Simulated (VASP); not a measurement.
Data:

```xyz
2
Lattice="4.0759 -2.2930 0.0000 4.0759 2.2930 0.0000 2.8603 0.0000 3.6284" Properties=species:S:1:pos:R:3 pbc="T T T"
Bi     2.5768     0.0000     0.8490
Bi     8.4823     0.0000     2.7793
```

Level of theory: RPBE GGA, VASP's PBE PAW potentials (set 64) (plane waves; VASP). Numerical set-up: 400 eV cut-off, 9×9×9 Γ-centred mesh, first-order Methfessel-Paxton smearing of 0.10 eV, potentials Bi_d.

**Question.** What does the run give for the energy per atom (σ→0), pressure, largest force?

**Answer.** 
| Property | Result |
|---|---|
| energy per atom (σ→0) | -3.443 eV/atom |
| pressure | 5.92 GPa |
| largest force | 0.695 eV/Å |

Total energies compare only between runs with the same potentials, cut-off and functional.

The compound is Bi in the a7 structure. The cell was not relaxed at this level. The run is one of a series of settings (GGA = RP against the base run), some of them coarse on purpose.
